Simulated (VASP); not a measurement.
# CmSe2: structure and properties in VASP, part 3 of 5

Wanted: the relaxed cell of CmSe2 and its properties. Left out of this account: 1 further run (orbitals: starting orbitals for a run that is left out). The start is a cell from a database of measured crystal structures.

VASP 6.6.1; r2SCAN, spin-polarised from a ferromagnetic start; plane waves and PAW (Cm, Se).

Still holding for the runs below: The magnetic state follows from one typed start and may not be the lowest. The k-mesh is coarse for a metal. Without U or exact exchange the f electrons of Cm come out too delocalised, which can shrink the cell and pin f bands at the Fermi level.

So far, moment of the cell, from the last line of the log (μB): step 2 (full relaxation (r2SCAN)) 14.0; step 3 (k-mesh 7×7×3) 14.0. The relaxed cell has a = 4.115, c = 8.449 Å (conventional setting).

### 4. Density, ELF and potential (r2SCAN)

The relaxed cell gets a fresh self-consistent run, on a basis set for its own volume, to fix the density and to check the remaining stress.

The input, INCAR:

```
SYSTEM = CmSe2
PREC = Accurate
ENCUT = 400
EDIFF = 1E-06
NELM = 150
ISMEAR = 0
SIGMA = 0.05
LREAL = .FALSE.
ALGO = Normal
METAGGA = R2SCAN
LASPH = .TRUE.
NBANDS = 40
ISPIN = 2
MAGMOM = 7 7 0 0 0 0
LMAXMIX = 6
AMIX = 0.2
BMIX = 1E-04
AMIX_MAG = 0.8
BMIX_MAG = 1E-04
LORBIT = 11
LWAVE = .FALSE.
LCHARG = .TRUE.
ISIF = 2
LELF = .TRUE.
LVHAR = .TRUE.
```

The input, POSCAR:

```
CmSe2
1.0
    4.1145536129      0.0000000000      0.0000000000
    0.0000000000      4.1145536129      0.0000000000
    0.0000000000      0.0000000000      8.4492950962
Cm Se
2 4
Direct
    0.0000000000      0.5000000000      0.7260808710
    0.5000000000      0.0000000000      0.2739191290
    0.0000000000      0.5000000000      0.3688246974
    0.5000000000      0.0000000000      0.6311753026
    0.5000000000      0.5000000000      0.0000000000
    0.0000000000      0.0000000000      0.0000000000
```

The input, KPOINTS:

```
Automatic mesh
0
Gamma
7 7 3
0 0 0
```

Potentials, in the order of the species: Cm and Se (PBE family, release 64).

On the command line:

```console
mpirun -np 2 vasp_std
```

Output:

```text
[banner, memory and clock lines left out]
running    2 mpi-ranks, on    1 nodes
 distrk:  each k-point on    2 cores,    1 groups
 distr:  one band on    1 cores,    2 groups

 POSCAR found type information on POSCAR CmSe
 POSCAR found :  2 types and       6 ions
 [... a notice as in an earlier step ...]

 LDA part: xc-table for (None), standard interpolation
 POSCAR, INCAR and KPOINTS ok, starting setup
 FFT: planning ... GRIDC
 FFT: planning ... GRID_SOFT
 FFT: planning ... GRID
 WAVECAR not read
 entering main loop
       N       E                     dE             d eps       ncg     rms          rms(c)
DAV:   1     0.293917083544E+03    0.29392E+03   -0.23433E+04  3200   0.150E+03
DAV:   2    -0.168350697664E+03   -0.46227E+03   -0.44491E+03  3688   0.366E+02
DAV:   3    -0.260342929586E+03   -0.91992E+02   -0.88588E+02  3656   0.152E+02
DAV:   4    -0.269518894675E+03   -0.91760E+01   -0.90978E+01  5432   0.406E+01
DAV:   5    -0.269787945118E+03   -0.26905E+00   -0.26863E+00  4928   0.657E+00    0.526E+01
DAV:   6    -0.274856067681E+03   -0.50681E+01   -0.21858E+02  5568   0.134E+02    0.822E+01
DAV:   7    -0.255977289672E+03    0.18879E+02   -0.53785E+01  4624   0.368E+01    0.442E+01
DAV:   8    -0.256592739388E+03   -0.61545E+00   -0.13341E+01  4768   0.198E+01    0.355E+01
DAV:   9    -0.258089709339E+03   -0.14970E+01   -0.35487E+00  4880   0.124E+01    0.360E+01
DAV:  10    -0.253035920615E+03    0.50538E+01   -0.10595E+01  4792   0.240E+01    0.369E+01
DAV:  11    -0.255724781172E+03   -0.26889E+01   -0.33203E+00  4832   0.982E+00    0.306E+01
DAV:  12    -0.256458343286E+03   -0.73356E+00   -0.12910E+00  5432   0.596E+00    0.253E+01
DAV:  13    -0.256903710018E+03   -0.44537E+00   -0.29130E-01  5360   0.358E+00    0.182E+01
DAV:  14    -0.256909017613E+03   -0.53076E-02   -0.50552E-02  5728   0.148E+00    0.162E+01
DAV:  15    -0.256820285011E+03    0.88733E-01   -0.17284E-02  5056   0.778E-01    0.153E+01
DAV:  16    -0.257003562881E+03   -0.18328E+00   -0.50775E-01  5296   0.428E+00    0.717E+00
DAV:  17    -0.257045297803E+03   -0.41735E-01   -0.11324E-01  5736   0.190E+00    0.408E+00
DAV:  18    -0.257039183593E+03    0.61142E-02   -0.13960E-02  5280   0.669E-01    0.381E+00
DAV:  19    -0.257028428807E+03    0.10755E-01   -0.29469E-02  5536   0.150E+00    0.270E+00
DAV:  20    -0.257022110744E+03    0.63181E-02   -0.36397E-02  5368   0.145E+00    0.149E+00
DAV:  21    -0.257025660322E+03   -0.35496E-02   -0.17030E-02  5384   0.762E-01    0.484E-01
DAV:  22    -0.257026059157E+03   -0.39883E-03   -0.27114E-03  5240   0.295E-01    0.344E-01
DAV:  23    -0.257026188780E+03   -0.12962E-03   -0.30633E-04  4640   0.103E-01    0.114E-01
DAV:  24    -0.257026260360E+03   -0.71580E-04   -0.39248E-04  5384   0.134E-01    0.853E-02
DAV:  25    -0.257026259746E+03    0.61369E-06   -0.12747E-04  5112   0.116E-01    0.620E-02
DAV:  26    -0.257026261375E+03   -0.16285E-05   -0.22681E-05  4928   0.288E-02    0.685E-02
DAV:  27    -0.257026254773E+03    0.66015E-05   -0.22576E-05  5144   0.333E-02    0.287E-02
DAV:  28    -0.257026248101E+03    0.66726E-05   -0.54545E-06  3984   0.158E-02    0.513E-02
DAV:  29    -0.257026250546E+03   -0.24456E-05   -0.20989E-05  5048   0.286E-02    0.690E-03
DAV:  30    -0.257026253116E+03   -0.25694E-05   -0.62154E-06  3600   0.102E-02    0.117E-02
DAV:  31    -0.257026252197E+03    0.91909E-06   -0.27765E-07  2152   0.353E-03
   1 F= -.25702625E+03 E0= -.25702542E+03  d E =-.165732E-02  mag=    13.9730
```

The job ended after 5.2 min (2 MPI ranks of Intel Xeon 6975P-C (Granite Rapids), shared host; peak memory 0.44 GiB).

OUTCAR, selected parts (step 4):

```text
  LATTYP: Found a simple tetragonal cell.
 ALAT       =     4.1145536129
 C/A-ratio  =     2.0535144006

 Found     20 irreducible k-points:

   ENCUT  =  400.0 eV  29.40 Ry    5.42 a.u.   6.71  6.71 13.78*2*pi/ulx,y,z

   NELECT =      60.0000    total number of electrons

 E-fermi :   7.3445

 spin component 1
 k-point     1 :       0.0000    0.0000    0.0000
  band No.  band energies     occupation
    ...
     33       4.9864      1.00000
     34       6.2873      1.00000
     35       6.2873      1.00000
     36       6.3142      1.00000
     37       7.1144      1.00000
     38       8.1101      0.00000
     39       8.1101      0.00000
     40       9.0334      0.00000

 k-point     2 :       0.1429    0.0000    0.0000
  band No.  band energies     occupation
    ...
     32       4.7045      1.00000
     33       4.8565      1.00000
     34       5.8143      1.00000
     35       5.8237      1.00000
     36       6.3709      1.00000
     37       7.5639      0.00000
     38       7.5970      0.00000
     39       7.7473      0.00000
     40       9.3071      0.00000

 k-point     3 :       0.2857    0.0000    0.0000
  band No.  band energies     occupation
    ...
     34       5.0010      1.00000
     35       5.4157      1.00000
     36       6.1971      1.00000
     37       6.3896      1.00000
     38       6.4802      1.00000
     39       9.0751      0.00000
     40       9.4028      0.00000

 k-point     4 :       0.4286    0.0000    0.0000
  band No.  band energies     occupation
    ...
     34       4.6554      1.00000
     35       5.2314      1.00000
     36       5.2382      1.00000
     37       5.2932      1.00000
     38       5.6632      1.00000
     39       9.6761      0.00000
     40       9.8707      0.00000

  Total        0.0096022      0.0096022      0.0123021      0.0000000     -0.0000000      0.0000000
  in kB        0.1075515      0.1075515      0.1377915      0.0000000     -0.0000000      0.0000000
  external PRESSURE =       0.1176315 kB  Pullay stress =       0.0000000 kB

  energy-cutoff  :      400.00
  volume of cell :      143.04
      direct lattice vectors                 reciprocal lattice vectors
     4.114553613  0.000000000  0.000000000     0.243039730  0.000000000  0.000000000
     0.000000000  4.114553613  0.000000000     0.000000000  0.243039730  0.000000000
     0.000000000  0.000000000  8.449295096     0.000000000  0.000000000  0.118353068

 POSITION                                       TOTAL-FORCE (eV/Angst)
 -----------------------------------------------------------------------------------
      0.00000      2.05728      6.13487         0.000000     -0.000000      0.010581
      2.05728      0.00000      2.31442        -0.000000     -0.000000     -0.010581
      0.00000      2.05728      3.11631        -0.000000      0.000000     -0.006090
      2.05728      0.00000      5.33299        -0.000000     -0.000000      0.006090
      2.05728      2.05728      0.00000        -0.000000      0.000000     -0.000000
      0.00000      0.00000      0.00000        -0.000000     -0.000000     -0.000000
 -----------------------------------------------------------------------------------
    total drift:                               -0.000000      0.000000     -0.000000

  FREE ENERGIE OF THE ION-ELECTRON SYSTEM (eV)
  ---------------------------------------------------
  free  energy   TOTEN  =      -257.0262521966 eV

  energy  without entropy=     -257.0245948763  energy(sigma->0) =     -257.02542354

 total charge
# of ion       s       p       d       f       tot
--------------------------------------------------
    1        2.129   6.332   0.624   7.012  16.097
    2        2.129   6.332   0.624   7.012  16.097
    3        1.435   2.512   0.017   0.000   3.964
    4        1.435   2.512   0.017   0.000   3.964
    5        1.498   2.298   0.042   0.000   3.838
    6        1.498   2.298   0.042   0.000   3.838
--------------------------------------------------
tot         10.125  22.284   1.367  14.023  47.799

 magnetization (x)
# of ion       s       p       d       f       tot
--------------------------------------------------
    1        0.023  -0.365   0.132   6.753   6.544
    2        0.023  -0.365   0.132   6.753   6.544
    3       -0.002  -0.047   0.004   0.000  -0.045
    4       -0.002  -0.047   0.004   0.000  -0.045
    5        0.003  -0.028   0.002   0.000  -0.024
    6        0.003  -0.028   0.002   0.000  -0.024
--------------------------------------------------
tot          0.046  -0.879   0.276  13.507  12.950

[... 6 parts as in an earlier step ...]

[... 9 further parts left out ...]
```

With spin, VASP writes an ELF for each channel.

This step gave:

* SCF cycles: 31
* energy at zero smearing: -257.0254 eV
* Fermi energy: 7.345 eV
* pressure: 0.01176 GPa

Valence electrons inside each PAW sphere by angular momentum. Sphere charges, by row:

| atom | s (e) | p (e) | d (e) | f (e) | tot (e) |
| --- | --- | --- | --- | --- | --- |
| Cm1 | 2.129 | 6.332 | 0.624 | 7.012 | 16.1 |
| Cm2 | 2.129 | 6.332 | 0.624 | 7.012 | 16.1 |
| Se3 | 1.435 | 2.512 | 0.017 | 0 | 3.964 |
| Se4 | 1.435 | 2.512 | 0.017 | 0 | 3.964 |
| Se5 | 1.498 | 2.298 | 0.042 | 0 | 3.838 |
| Se6 | 1.498 | 2.298 | 0.042 | 0 | 3.838 |

Spin density in the ac plane at fractional y = 0.000, with atoms of Cm and Se within 0.2 Å of it.

Ten even steps from '_' (0.0 e/Å³) to '@' (4.6 e/Å³), each cell a mean:
```
____________________________
____________________________
____________________________
____________________________
____________________________
____________________________
____________________________
____________________________
____________________________
____________________________
____________________________
____________________________
____________________________
____________________________
____________....____________
__________::====--..________
________..==%%@@**--..______
________::==%%@@##==..______
________..--++**==::________
____________..::..__________
____________________________
____________________________
____________________________
____________________________
```
Columns run along a (4.1 Å), rows up along c (8.4 Å). Atoms in or near the plane, at fractional coordinates: Cm at (0.50, 0.27), Se at (0.50, 0.63), Se at (0.00, 0.00).

ELF of up spins in the ac plane at fractional y = 0.000, with atoms of Cm and Se within 0.2 Å of it. It is the smooth field of the valence electrons, not physical close to the nuclei.

Ten even steps from '0' (0.02) to '9' (0.89), each cell a mean:
```
78985200027887
99974100015899
99851000003689
76420000001257
22112345431112
00246888876310
01479999998631
12689977899841
02689854799852
01689977899741
00369999998620
00147899986300
00013455542100
00000112110000
00002455431000
00025788863100
00036875885200
00036853785200
10025788874101
54112467641124
98631123211489
99973100015899
89995200137999
57996200137986
```
Columns run along a (4.1 Å), rows up along c (8.4 Å). Atoms in or near the plane, at fractional coordinates: Cm at (0.50, 0.27), Se at (0.50, 0.63), Se at (0.00, 0.00).

Electrostatic potential energy in the ac plane at fractional y = 0.000, with atoms of Cm and Se within 0.2 Å of it. With pseudopotentials it is smooth inside the atoms' cores, unlike the true potential.

Values in eV, 24 rows by 14 columns, each cell a mean:
```
-34 -46 -39 -12  -1   2   3   3   3   2  -3 -18 -47 -42
-42 -37 -17  -4   1   3   3   4   3   3   0  -6 -26 -39
-11  -8  -2   1   3   3   4   4   4   3   2   0  -4  -9
  0   1   2   2   3   3   4   4   4   3   3   2   1   0
  2   2   2   3   3   3   2   2   3   3   3   3   2   2
  1   2   2   2   1  -1  -3  -4  -2   0   2   2   2   2
  1   2   2   1  -4 -15 -32 -35 -26 -12  -1   1   2   1
  2   2   1  -1 -16 -40 -44 -40 -46 -35  -7   0   2   2
  2   2   1  -2 -25 -47 -30 -18 -40 -44 -12  -1   2   2
  3   3   2  -1 -18 -43 -43 -37 -46 -38  -8   0   3   3
  3   3   3   1  -5 -18 -35 -39 -30 -14  -1   2   3   3
  4   4   3   3   1  -2  -6  -7  -5  -1   1   3   3   4
  4   3   3   2   1   0  -1  -1  -1   0   2   3   3   3
  3   3   2   1  -2  -4  -6  -7  -5  -3  -1   1   2   3
  2   2   0  -3  -8 -16 -26 -29 -22 -14  -6  -2   1   2
  2   1  -2  -7 -22 -47 -73 -77 -66 -40 -14  -6   0   1
  1   0  -4 -11 -39 -76 -88 -88 -87 -67 -24  -9  -2   1
  1   0  -4 -12 -42 -79 -88 -88 -88 -71 -26  -9  -2   1
  1   1  -3  -9 -28 -59 -84 -88 -77 -50 -17  -7  -1   1
  1   1  -1  -4 -11 -22 -38 -42 -32 -19  -8  -3   0   1
 -3  -2  -1  -2  -4  -7 -10 -11  -9  -6  -3  -1  -2  -3
-29 -23  -9  -3  -1  -1  -2  -2  -1  -1  -1  -3 -14 -25
-44 -47 -30  -8  -1   1   1   1   1   1  -2 -12 -40 -46
-19 -39 -43 -15  -1   2   2   2   2   1  -4 -23 -48 -33
```
Columns run along a (4.1 Å; values clipped at the 3rd and 97th percentile), rows up along c (8.4 Å). Atoms in or near the plane, at fractional coordinates: Cm at (0.50, 0.27), Se at (0.50, 0.63), Se at (0.00, 0.00).

In this run the pressure is 0.01 GPa, small enough to go on.

(Continued in part 4 of 5.)

[Lines on the potential files, build, host, timing and source positions are cut from VASP's logs without a mark.]

[Logs are printed without paths, hosts, clocks, repeated set-up lines and the standing remarks that a program may print on its own settings, such as how far it seeks lower states.]

[Hosts, paths, dates, database ids (printed as entryN), source tags and the programs' standing remarks are cut or masked in the printed files.]

[A measured line is paired with the nearest computed mode of its activity, which favours agreement.]

[In band tables of VASP the shares of atoms and orbitals are scaled to a sum of 1 inside the atoms' spheres.]
